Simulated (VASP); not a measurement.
# Cu3Te (P6_3/mmc) in VASP: single point with PBE

Aim: the single point of Cu3Te with PBE.

Program: VASP 6.6.1. These are calculated values, not measurements. Logs are shortened: lines on timing, memory, paths and dates and some standing lists are left out, and cuts for length are marked.

## 1. The structure

Symmetry: P6_3/mmc, No. 194, hexagonal system. The conventional cell has a = 4.599 Å, b = 4.599 Å, c = 7.666 Å, α = 90.00°, β = 90.00°, γ = 120.00°. Cu (site symmetry -6m2) is surrounded by 3 Te at 2.66 Å and 6 Cu at 2.92 Å. Cu (site symmetry 3m) has 1 Cu at 2.44 Å and 1 Te at 2.61 Å as nearest neighbours. Around Te (site symmetry -6m2) lie 11 Cu at 2.61 to 2.92 Å.

The cell was built by a generator and needn't be a form met in nature.

## 2. Single point, PBE

INCAR reads:

```
ALGO = Fast
EDIFF = 1E-7
ENCUT = 520
GGA = PE
ISIF = 2
ISMEAR = 0
LASPH = T
LCHARG = T
LELF = T
LREAL = F
LVHAR = T
LWAVE = F
NBANDS = 49
NELM = 100
PREC = Accurate
SIGMA = 0.1
```

KPOINTS reads:

```
k-points
0
Gamma
  9 9 6
```

POSCAR reads:

```
Cu3Te
1.0
    4.5994249788      0.0000000000      0.0000000000
   -2.2997124894      3.9832188744      0.0000000000
    0.0000000000      0.0000000000      7.6656583667
Cu Te
6 2
Direct
    0.0000000000      0.0000000000      0.2500000000
    0.0000000000      0.0000000000      0.7500000000
    0.3333333333      0.6666666667      0.5909850558
    0.6666666667      0.3333333333      0.0909850558
    0.3333333333      0.6666666667      0.9090149442
    0.6666666667      0.3333333333      0.4090149442
    0.3333333333      0.6666666667      0.2500000000
    0.6666666667      0.3333333333      0.7500000000
```

Potentials or basis: VASP PAW PBE potentials, release 64 (Cu, Te).

The run is started by

```
$ cat potpaw_PBE.64/Cu/POTCAR potpaw_PBE.64/Te/POTCAR > POTCAR
$ mpirun -np 1 vasp_std > vasp.out
```

OUTCAR:

```text
EDIFF = 1E-7
   ENCUT = 520
   GGA = PE
   ISIF = 2
   ISMEAR = 0
   LASPH = T
   LREAL = F
   NELM = 100
   PREC = Accurate

 ion  position               nearest neighbor table
   1  0.000  0.000  0.250-   7 2.66   7 2.66   7 2.66
   2  0.000  0.000  0.750-   8 2.66   8 2.66   8 2.66
   3  0.333  0.667  0.591-   5 2.44   7 2.61   8 2.92   8 2.92   8 2.92
   4  0.667  0.333  0.091-   6 2.44   8 2.61   7 2.92   7 2.92   7 2.92
   5  0.333  0.667  0.909-   3 2.44   7 2.61   8 2.92   8 2.92   8 2.92
   6  0.667  0.333  0.409-   4 2.44   8 2.61   7 2.92   7 2.92   7 2.92
   7  0.333  0.667  0.250-   3 2.61   5 2.61   1 2.66   1 2.66   1 2.66   4 2.92   6 2.92   4 2.92
                             6 2.92   6 2.92   4 2.92
   8  0.667  0.333  0.750-   4 2.61   6 2.61   2 2.66   2 2.66   2 2.66   5 2.92   3 2.92   5 2.92
                             3 2.92   3 2.92   5 2.92

  LATTYP: Found a hexagonal cell.
 ALAT       =     4.5994249788
 C/A-ratio  =     1.6666558107

  Lattice vectors:

 A1 = (   4.5994249788,   0.0000000000,   0.0000000000)
 A2 = (  -2.2997124894,   3.9832188744,   0.0000000000)
 A3 = (   0.0000000000,   0.0000000000,   7.6656583667)

Analysis of symmetry for initial positions (statically):
=====================================================================
 Subroutine PRICEL returns:
 Original cell was already a primitive cell.

 Routine SETGRP: Setting up the symmetry group for a
 hexagonal supercell.

 Subroutine GETGRP returns: Found 24 space group operations
 (whereof 12 operations were pure point group operations)
 out of a pool of 24 trial point group operations.

The static configuration has the point symmetry D_3d.
 The point group associated with its full space group is D_6h.

Analysis of symmetry for dynamics (positions and initial velocities):
=====================================================================
 Subroutine PRICEL returns:
 Original cell was already a primitive cell.

 Routine SETGRP: Setting up the symmetry group for a
 hexagonal supercell.

 Subroutine GETGRP returns: Found 24 space group operations
 (whereof 12 operations were pure point group operations)
 out of a pool of 24 trial point group operations.

The dynamic configuration has the point symmetry D_3d.
 The point group associated with its full space group is D_6h.

 Subroutine INISYM returns: Found 24 space group operations
 (whereof 12 operations are pure point group operations),
 and found     1 'primitive' translations

----------------------------------------------------------------------------------------

                                     Primitive cell

  volume of cell :     140.4388

  direct lattice vectors                    reciprocal lattice vectors
     4.599424979  0.000000000  0.000000000     0.217418483  0.125526619  0.000000000
    -2.299712489  3.983218874  0.000000000     0.000000000  0.251053239  0.000000000
     0.000000000  0.000000000  7.665658367     0.000000000  0.000000000  0.130451939

  length of vectors
     4.599424979  4.599424979  7.665658367     0.251053239  0.251053239  0.130451939

  position of ions in fractional coordinates (direct lattice)
     0.000000000  0.000000000  0.250000000
     0.000000000  0.000000000  0.750000000
     0.333333333  0.666666667  0.590985056
     0.666666667  0.333333333  0.090985056
     0.333333333  0.666666667  0.909014944
     0.666666667  0.333333333  0.409014944
     0.333333333  0.666666667  0.250000000
     0.666666667  0.333333333  0.750000000

  ion indices of the primitive-cell ions
   primitive index   ion index
                 1           1
                 2           2
                 3           3
                 4           4
                 5           5
                 6           6
                 7           7
                 8           8

----------------------------------------------------------------------------------------

 KPOINTS: k-points

Automatic generation of k-mesh.
 Grid dimensions read from file:
 generate k-points for:    9    9    6

 Generating k-lattice:

  Cartesian coordinates                     Fractional coordinates (reciprocal lattice)
     0.024157609  0.013947402  0.000000000     0.111111111  0.000000000  0.000000000
     0.000000000  0.027894804  0.000000000     0.000000000  0.111111111  0.000000000
     0.000000000  0.000000000  0.021741990     0.000000000  0.000000000  0.166666667

  Length of vectors
     0.027894804  0.027894804  0.021741990

  Shift w.r.t. Gamma in fractional coordinates (k-lattice)
     0.000000000  0.000000000  0.000000000

 Subroutine IBZKPT returns following result:
 ===========================================

 Found     48 irreducible k-points:

 Following reciprocal coordinates:
            Coordinates               Weight
  0.000000  0.000000  0.000000      1.000000
  0.111111 -0.000000  0.000000      6.000000
  0.222222 -0.000000  0.000000      6.000000
  0.333333 -0.000000  0.000000      6.000000
  0.444444 -0.000000  0.000000      6.000000
  0.111111  0.111111  0.000000      6.000000
[... 16 lines left out ...]
  0.333333  0.222222  0.166667     24.000000
  0.333333  0.333333  0.166667      4.000000
 [... further k-points ...]
   k-points           NKPTS =     48   k-points in BZ     NKDIM =     48   number of bands    NBANDS=     49
   number of dos      NEDOS =    301   number of ions     NIONS =      8
   total plane-waves  NPLWV =  77760
   dimension x,y,z NGX =    36 NGY =   36 NGZ =   60
   dimension x,y,z NGXF=    72 NGYF=   72 NGZF=  120
   ions per type =               6   2
   NGX,Y,Z   is equivalent  to a cutoff of  13.01, 13.01, 13.01 a.u.
   NGXF,Y,Z  is equivalent  to a cutoff of  26.02, 26.02, 26.02 a.u.
 SYSTEM =  unknown system
   PREC   = accura    normal or accurate (medium, high low for compatibility)
   ISTART =      0    job   : 0-new  1-cont  2-samecut
   ICHARG =      2    charge: 1-file 2-atom 10-const
   ISPIN  =      1    spin polarized calculation?
   LNONCOLLINEAR =      F non collinear calculations
   LSORBIT =      F    spin-orbit coupling
   LASPH  =      T    aspherical Exc in radial PAW
   ENCUT  =  520.0 eV  38.22 Ry    6.18 a.u.   8.55  8.55 14.25*2*pi/ulx,y,z
   NELM   =    100;   NELMIN=  2; NELMDL= -5     # of ELM steps
   EDIFF  = 0.1E-06   stopping-criterion for ELM
   LREAL  =      F    real-space projection
   EDIFFG = 0.1E-05   stopping-criterion for IOM
   NSW    =      0    number of steps for IOM
   IBRION =     -1    ionic relax: 0-MD 1-quasi-New 2-CG
   NFREE  =      0    steps in history (QN), initial steepest desc. (CG)
   ISIF   =      2    stress and relaxation
   ISYM   =      2    0-nonsym 1-usesym 2-fastsym
   POTIM  = 0.5000    time-step for ionic-motion
   TEBEG  =    0.0;   TEEND  =   0.0 temperature during run
   PSTRESS=    0.0 pullay stress
   NELECT =      78.0000    total number of electrons
   NUPDOWN=      -1.0000    fix difference up-down
   EMIN   =  10.00;   EMAX   =-10.00  energy-range for DOS
   EFERMI =   0.00;   METHOD = LEGACY
   ISMEAR =     0;   SIGMA  =   0.10  broadening in eV -4-tet -1-fermi 0-gaus
   EFERMI_NEDOS =   21; number of points for ismear=-14 and -15
   IALGO  =     68    algorithm
   IMIX   =      4    mixing-type and parameters
     AMIX     =   0.40;   BMIX     =  1.00
     AMIX_MAG =   1.60;   BMIX_MAG =  1.00
  volume/ion in A,a.u.               =      17.55       118.47
  Fermi-wavevector in a.u.,A,eV,Ry     =   1.345687  2.542979 24.638420  1.810873
  Thomas-Fermi vector in A             =   2.473580
   LORBIT       =      0    0 simple, 1 ext, 2 COOP (PROOUT), +10 PAW based schemes
   GGA     = PE    functional components
   LHFCALC =     F    Hartree Fock is set to
   AEXX    =    0.0000 exact exchange contribution
   IVDW    =     0    specifies the selected vdW correction
   LEPSILON=     F    determine dielectric tensor
   LRPA    =     F    only Hartree local field effects (RPA)
 non-spin polarized calculation
 RMM-DIIS sequential band-by-band and
 Gauss-broadening in eV      SIGMA  =   0.10
  energy-cutoff  :      520.00
  volume of cell :      140.44
 maximum number of plane-waves:      3815
 NGX is ok and might be reduce to    36
   NGX = 17   NGY = 17   NGZ = 29

 number of electron      77.9999975 magnetization

 Free energy of the ion-electron system (eV)
  ---------------------------------------------------
  ext. energy  EPLUGINS =         0.00000000
  ---------------------------------------------------
  free energy    TOTEN  =       -25.85068668 eV

  energy without entropy =      -25.82830783  energy(sigma->0) =      -25.83949725

 E-fermi :   7.5008     XC(G=0): -10.9889

 val. band max:        7.4970371638   @ k =   0.3333   0.1111   0.1667
 cond. band min:       7.5080494938   @ k =   0.1111   0.1111   0.3333
 fundamental gap:      0.0110123300
 Fermi energy:         7.5008069052

 k-point     1 :       0.0000    0.0000    0.0000
  band No.  band energies     occupation
      1      -6.1231      2.00000
      2      -5.4717      2.00000
      3       0.3480      2.00000
      4       2.0956      2.00000
      5       2.0956      2.00000
      6       2.2622      2.00000
[... 41 lines left out ...]
     48      11.1118      0.00000
     49      11.1343      0.00000

 k-point     2 :       0.1111   -0.0000    0.0000
  band No.  band energies     occupation
      1      -6.0574      2.00000
      2      -5.4296      2.00000
      3       0.4316      2.00000
      4       1.8483      2.00000
      5       1.9030      2.00000
      6       2.1165      2.00000
[... 41 lines left out ...]
     48      10.8921      0.00000
     49      11.8544      0.00000

 k-point     3 :       0.2222   -0.0000    0.0000
  band No.  band energies     occupation
      1      -5.8757      2.00000
      2      -5.3230      2.00000
      3       0.6704      2.00000
      4       1.2293      2.00000
      5       1.3155      2.00000
      6       2.1736      2.00000
[... 1081 lines left out ...]
     48      12.6281      0.00000
     49      13.4526      0.00000

 k-point    24 :       0.3333    0.3333    0.1667
  band No.  band energies     occupation
      1      -5.1995      2.00000
      2      -5.1995      2.00000
      3       0.7885      2.00000
      4       0.7885      2.00000
      5       0.7994      2.00000
      6       1.1315      2.00000
[... 41 lines left out ...]
     48      11.5714      0.00000
     49      12.6676      0.00000

 [... further k-points ...]
[... 5 lines left out ...]
  --------------------------------------------------------------------------------------
  -------------------------------------------------------------------------------------
  Total        0.1136881      0.1136881      0.2292372      0.0000000      0.0000000      0.0000000
  in kB        1.2969956      1.2969956      2.6152212      0.0000000      0.0000000      0.0000000
  external PRESSURE =       1.7364041 kB  Pullay stress =       0.0000000 kB

 VOLUME and BASIS-vectors are now :
 -----------------------------------------------------------------------------
  energy-cutoff  :      520.00
  volume of cell :      140.44
      direct lattice vectors                 reciprocal lattice vectors
     4.599424979  0.000000000  0.000000000     0.217418483  0.125526619  0.000000000
    -2.299712489  3.983218874  0.000000000     0.000000000  0.251053239  0.000000000
     0.000000000  0.000000000  7.665658367     0.000000000  0.000000000  0.130451939

 POSITION                                       TOTAL-FORCE (eV/Angst)
 -----------------------------------------------------------------------------------
      0.00000      0.00000      1.91641        -0.000000      0.000000      0.000000
      0.00000      0.00000      5.74924         0.000000     -0.000000      0.000000
     -0.00000      2.65548      4.53029         0.000000     -0.000000     -0.009854
      2.29971      1.32774      0.69746        -0.000000     -0.000000     -0.009854
     -0.00000      2.65548      6.96820         0.000000      0.000000      0.009854
      2.29971      1.32774      3.13537         0.000000     -0.000000      0.009854
     -0.00000      2.65548      1.91641        -0.000000      0.000000      0.000000
      2.29971      1.32774      5.74924        -0.000000     -0.000000      0.000000
 -----------------------------------------------------------------------------------
    total drift:                               -0.000000      0.000000     -0.000000

  FREE ENERGIE OF THE ION-ELECTRON SYSTEM (eV)
  ---------------------------------------------------
  free  energy   TOTEN  =       -25.8506866774 eV

  energy  without entropy=      -25.8283078279  energy(sigma->0) =      -25.83949725
```

Wall time 5.3 min (1 thread of Intel Xeon Platinum 8488C (Sapphire Rapids), shared host); peak memory 0.42 GiB.

What came out:

```
Free energy            : -25.8507 eV
Pressure               : 0.2 GPa
Largest force          : 0.010 eV/Å
Band gap on the k mesh : none (metal or under the smearing width)
```

Forces in eV/Å, atoms in the order of the input:
```
Cu   0.000  0.000  0.000
Cu   0.000  0.000  0.000
Cu   0.000  0.000 -0.010
Cu   0.000  0.000 -0.010
Cu   0.000  0.000  0.010
Cu   0.000  0.000  0.010
Te   0.000  0.000  0.000
Te   0.000  0.000  0.000
```

The run has no spin-orbit coupling, so splittings on Te are missing.
